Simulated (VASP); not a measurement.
# Pb (R-3m) in VASP: further runs

One crystal, Pb, is run at these levels: PBE; tasks: single point.

Program: VASP 6.6.1. These are calculated values, not measurements. Logs are shortened: lines on timing, memory, paths and dates and some standing lists are left out, and cuts for length are marked.

**1. The crystal as given**

It takes space group R-3m (No. 166, trigonal). Conventional cell: a = 3.592 Å, b = 3.592 Å, c = 8.606 Å, α = 90.00°, β = 90.00°, γ = 120.00°. Around Pb (site symmetry -3m) lie 12 Pb at 3.54 to 3.59 Å.

The cell was built by a generator and needn't be a form met in nature.

**2. Single point, PBE**

File INCAR:

```
SYSTEM = Pb
PREC = Accurate
ENCUT = 520
EDIFF = 1E-7
ISMEAR = -1
SIGMA = 0.1
LREAL = .FALSE.
LASPH = .TRUE.
NELM = 100
ALGO = Normal
ISIF = 2
LWAVE = .FALSE.
LCHARG = .FALSE.
GGA = PE
NBANDS = 28
```

File KPOINTS:

```
Automatic mesh
0
G
  12 12 4
  0 0 0
```

File POSCAR:

```
Pb
1.0
    3.5920000000      0.0000000000      0.0000000000
   -1.7960000000      3.1107632504      0.0000000000
    0.0000000000      0.0000000000      8.6057773345
Pb
3
Direct
    0.0000000000      0.0000000000      0.0000000000
    0.3333333333      0.6666666667      0.3333333333
    0.6666666667      0.3333333333      0.6666666667
```

Potentials or basis: VASP PAW PBE potentials, release 64 (Pb_d).

Run with:

```sh
cat potpaw_PBE.64/Pb_d/POTCAR > POTCAR
mpirun -np 1 vasp_std > vasp.out
```

OUTCAR:

```text
SYSTEM = Pb
   PREC = Accurate
   ENCUT = 520
   EDIFF = 1E-7
   ISMEAR = -1
   LREAL = .FALSE.
   LASPH = .TRUE.
   NELM = 100
   ISIF = 2
   GGA = PE

 ion  position               nearest neighbor table
   1  0.000  0.000  0.000-   2 3.54   3 3.54   3 3.54   2 3.54   3 3.54   2 3.54
   2  0.333  0.667  0.333-   1 3.54   1 3.54   1 3.54   3 3.54   3 3.54   3 3.54
   3  0.667  0.333  0.667-   1 3.54   1 3.54   1 3.54   2 3.54   2 3.54   2 3.54

  LATTYP: Found a hexagonal cell.
 ALAT       =     3.5920000000
 C/A-ratio  =     2.3958177435

  Lattice vectors:

 A1 = (   3.5920000000,   0.0000000000,   0.0000000000)
 A2 = (  -1.7960000000,   3.1107632504,   0.0000000000)
 A3 = (   0.0000000000,   0.0000000000,   8.6057773345)

Analysis of symmetry for initial positions (statically):
=====================================================================
 Subroutine PRICEL returns following result:

  LATTYP: Found a trigonal (rhomboedric) cell.
 ALAT       =     3.5397237110
 COS(alpha) =     0.4851224802

  Lattice vectors:

 A1 = (   1.7959999996,   1.0369210837,  -2.8685924454)
 A2 = (   0.0000000002,  -2.0738421670,  -2.8685924445)
 A3 = (  -1.7959999998,   1.0369210834,  -2.8685924445)

   3 primitive cells build up your supercell.

 Routine SETGRP: Setting up the symmetry group for a
 hexagonal supercell.

 Subroutine GETGRP returns: Found 12 space group operations
 (whereof 12 operations were pure point group operations)
 out of a pool of 24 trial point group operations.

The static configuration has the point symmetry D_3d.

Analysis of symmetry for dynamics (positions and initial velocities):
=====================================================================
 Subroutine PRICEL returns following result:

  LATTYP: Found a trigonal (rhomboedric) cell.
 ALAT       =     3.5397237110
 COS(alpha) =     0.4851224802

  Lattice vectors:

 A1 = (   1.7959999996,   1.0369210837,  -2.8685924454)
 A2 = (   0.0000000002,  -2.0738421670,  -2.8685924445)
 A3 = (  -1.7959999998,   1.0369210834,  -2.8685924445)

   3 primitive cells build up your supercell.

 Routine SETGRP: Setting up the symmetry group for a
 hexagonal supercell.

 Subroutine GETGRP returns: Found 12 space group operations
 (whereof 12 operations were pure point group operations)
[... 88 lines left out ...]
   NGX,Y,Z   is equivalent  to a cutoff of  12.96, 12.96, 12.36 a.u.
   NGXF,Y,Z  is equivalent  to a cutoff of  25.92, 25.92, 24.73 a.u.
 SYSTEM =  Pb
   PREC   = accura    normal or accurate (medium, high low for compatibility)
   ISTART =      0    job   : 0-new  1-cont  2-samecut
   ICHARG =      2    charge: 1-file 2-atom 10-const
   ISPIN  =      1    spin polarized calculation?
   LNONCOLLINEAR =      F non collinear calculations
   LSORBIT =      F    spin-orbit coupling
   LASPH  =      T    aspherical Exc in radial PAW
   ENCUT  =  520.0 eV  38.22 Ry    6.18 a.u.   6.68  6.68 16.00*2*pi/ulx,y,z
   NELM   =    100;   NELMIN=  2; NELMDL= -5     # of ELM steps
   EDIFF  = 0.1E-06   stopping-criterion for ELM
   LREAL  =      F    real-space projection
   EDIFFG = 0.1E-05   stopping-criterion for IOM
   NSW    =      0    number of steps for IOM
   IBRION =     -1    ionic relax: 0-MD 1-quasi-New 2-CG
   NFREE  =      0    steps in history (QN), initial steepest desc. (CG)
   ISIF   =      2    stress and relaxation
   ISYM   =      2    0-nonsym 1-usesym 2-fastsym
   POTIM  = 0.5000    time-step for ionic-motion
   TEBEG  =    0.0;   TEEND  =   0.0 temperature during run
   PSTRESS=    0.0 pullay stress
   NELECT =      42.0000    total number of electrons
   NUPDOWN=      -1.0000    fix difference up-down
   EMIN   =  10.00;   EMAX   =-10.00  energy-range for DOS
   EFERMI =   0.00;   METHOD = LEGACY
   ISMEAR =    -1;   SIGMA  =   0.10  broadening in eV -4-tet -1-fermi 0-gaus
   EFERMI_NEDOS =   21; number of points for ismear=-14 and -15
   IALGO  =     38    algorithm
   IMIX   =      4    mixing-type and parameters
     AMIX     =   0.40;   BMIX     =  1.00
     AMIX_MAG =   1.60;   BMIX_MAG =  1.00
  volume/ion in A,a.u.               =      32.05       216.31
  Fermi-wavevector in a.u.,A,eV,Ry     =   1.242110  2.347248 20.991582  1.542838
  Thomas-Fermi vector in A             =   2.376479
   LORBIT       =      0    0 simple, 1 ext, 2 COOP (PROOUT), +10 PAW based schemes
   GGA     = PE    functional components
   LHFCALC =     F    Hartree Fock is set to
   AEXX    =    0.0000 exact exchange contribution
   IVDW    =     0    specifies the selected vdW correction
   LEPSILON=     F    determine dielectric tensor
   LRPA    =     F    only Hartree local field effects (RPA)
 non-spin polarized calculation
  energy-cutoff  :      520.00
  volume of cell :       96.16
 maximum number of plane-waves:      2625
 NGX is ok and might be reduce to    28
   NGX = 13   NGY = 13   NGZ = 33

 number of electron      42.0000000 magnetization

 Free energy of the ion-electron system (eV)
  ---------------------------------------------------
  ext. energy  EPLUGINS =         0.00000000
  ---------------------------------------------------
  free energy    TOTEN  =       -10.72913439 eV

  energy without entropy =      -10.67772330  energy(sigma->0) =      -10.70342884

 E-fermi :   6.7050     XC(G=0):  -9.9207

 val. band max:        6.6399119954   @ k =   0.2500   0.2500   0.0000
 cond. band min:       6.7098769200   @ k =   0.3333   0.1667   0.2500
 fundamental gap:      0.0699649246
 Fermi energy:         6.7050286707

 k-point     1 :       0.0000    0.0000    0.0000
  band No.  band energies     occupation
      1     -10.3678      2.00000
      2     -10.3678      2.00000
      3     -10.3663      2.00000
      4     -10.3663      2.00000
      5     -10.3490      2.00000
      6     -10.3346      2.00000
[... 733 lines left out ...]
     27      13.2351      0.00000
     28      14.4692      0.00000

 [... further k-points ...]
[... 5 lines left out ...]
  --------------------------------------------------------------------------------------
  -------------------------------------------------------------------------------------
  Total       -0.0674667     -0.0674667     -0.0358752     -0.0000000     -0.0000000      0.0000000
  in kB       -1.1241050     -1.1241050     -0.5977397     -0.0000000     -0.0000000      0.0000000
  external PRESSURE =      -0.9486499 kB  Pullay stress =       0.0000000 kB

 VOLUME and BASIS-vectors are now :
 -----------------------------------------------------------------------------
  energy-cutoff  :      520.00
  volume of cell :       96.16
      direct lattice vectors                 reciprocal lattice vectors
     3.592000000  0.000000000  0.000000000     0.278396437  0.160732258  0.000000000
    -1.796000000  3.110763250  0.000000000     0.000000000  0.321464515  0.000000000
     0.000000000  0.000000000  8.605777335     0.000000000  0.000000000  0.116201008

 POSITION                                       TOTAL-FORCE (eV/Angst)
 -----------------------------------------------------------------------------------
      0.00000      0.00000      0.00000        -0.000000      0.000000     -0.000000
     -0.00000      2.07384      2.86859        -0.000000     -0.000000      0.000000
      1.79600      1.03692      5.73718         0.000000      0.000000     -0.000000
 -----------------------------------------------------------------------------------
    total drift:                               -0.000000      0.000000     -0.000000

  FREE ENERGIE OF THE ION-ELECTRON SYSTEM (eV)
  ---------------------------------------------------
  free  energy   TOTEN  =       -10.7291343854 eV

  energy  without entropy=      -10.6777232979  energy(sigma->0) =      -10.70342884
```

OSZICAR:

```text
N       E                     dE             d eps       ncg     rms          rms(c)
DAV:   1     0.480241599562E+03    0.48024E+03   -0.20641E+04  3864   0.178E+03
DAV:   2     0.296851025676E+02   -0.45056E+03   -0.44334E+03  3868   0.463E+02
DAV:   3    -0.922877067030E+01   -0.38914E+02   -0.38328E+02  4736   0.175E+02
DAV:   4    -0.106879450108E+02   -0.14592E+01   -0.14569E+01  4544   0.390E+01
DAV:   5    -0.107561386850E+02   -0.68194E-01   -0.68191E-01  5152   0.716E+00    0.828E-01
DAV:   6    -0.107342508919E+02    0.21888E-01   -0.60479E-02  5292   0.268E+00    0.426E-01
DAV:   7    -0.107291245516E+02    0.51263E-02   -0.20867E-02  4956   0.167E+00    0.156E-01
DAV:   8    -0.107291634947E+02   -0.38943E-04   -0.16831E-03  4732   0.528E-01    0.246E-02
DAV:   9    -0.107291366983E+02    0.26796E-04   -0.72965E-05  5116   0.110E-01    0.972E-03
DAV:  10    -0.107291348267E+02    0.18716E-05   -0.79893E-06  5028   0.252E-02    0.920E-04
DAV:  11    -0.107291344677E+02    0.35896E-06   -0.18064E-07  3704   0.463E-03    0.209E-04
DAV:  12    -0.107291343854E+02    0.82316E-07   -0.25309E-08  2324   0.209E-03
   1 F= -.10729134E+02 E0= -.10703429E+02  d E =-.514111E-01
```

stdout:

```text
POSCAR found type information on POSCAR Pb
 POSCAR found :  1 types and       3 ions
 scaLAPACK will be used
 LDA part: xc-table for (Slater+PW92), standard interpolation
 POSCAR, INCAR and KPOINTS ok, starting setup
 FFT: planning ... GRIDC
 FFT: planning ... GRID_SOFT
 FFT: planning ... GRID
 WAVECAR not read
 entering main loop
```

Wall time 61 s (1 thread of Intel Xeon 6975P-C (Granite Rapids), shared host); peak memory 0.3 GiB.

Results:

```
Free energy            : -10.7291 eV
Pressure               : -0.1 GPa
Band gap on the k mesh : none (metal or under the smearing width)
```

**3. Single point, PBE**

This run uses another cell than the first one, of 32.22 Å³/atom, 1.005 times its volume.

File INCAR:

```
PREC = Accurate
ENCUT = 520
EDIFF = 1E-6
ISMEAR = -1
SIGMA = 0.1
LREAL = F
LASPH = T
NELM = 100
ALGO = Normal
ISIF = 2
LWAVE = F
LCHARG = F
GGA = PE
NBANDS = 28
```

File KPOINTS:

```
Automatic mesh
0
Gamma
  12 12 4
```

POSCAR: that of step 2 with these lines changed.

```diff
@@ -4,3 +4,3 @@
    -1.7960000000      3.1107632504      0.0000000000
-    0.0000000000      0.0000000000      8.6057773345
+    0.0000000000      0.0000000000      8.6517694463
 Pb
```

Potentials or basis: VASP PAW PBE potentials, release 64 (Pb_d).

Run with:

```sh
cat potpaw_PBE.64/Pb_d/POTCAR > POTCAR
mpirun -np 1 vasp_std > vasp.out
```

It took 54 s on 1 thread of Intel Xeon 6975P-C (Granite Rapids), shared host; peak memory 0.29 GiB.

Results (log left out):

```yaml
Free_energy: -10.7286 eV
Pressure: -0.3 GPa
Band_gap_on_the_k_mesh: none (metal or under the smearing width)
```

Stress tensor (GPa, compression positive):
```
-0.26  0.00  0.00
 0.00 -0.26  0.00
 0.00  0.00 -0.43
```

Levels at points of the mesh, in eV from the Fermi level:
```csv
k point,band 18,band 19,band 20,band 21,band 22,band 23,band 24,band 25
"(0.00, 0.00, 0.00)",-9.40,-1.39,-1.39,5.40,5.40,5.40,5.40,6.80
"(0.50, 0.00, 0.00)",-6.84,-3.10,-3.10,-3.07,1.82,2.07,2.54,2.54
"(0.00, 0.00, 0.50)",-7.98,-3.91,3.25,3.25,5.04,5.04,6.25,6.25
"(0.50, 0.00, 0.50)",-7.45,-3.96,-2.01,-2.01,0.44,0.44,2.43,2.43
```
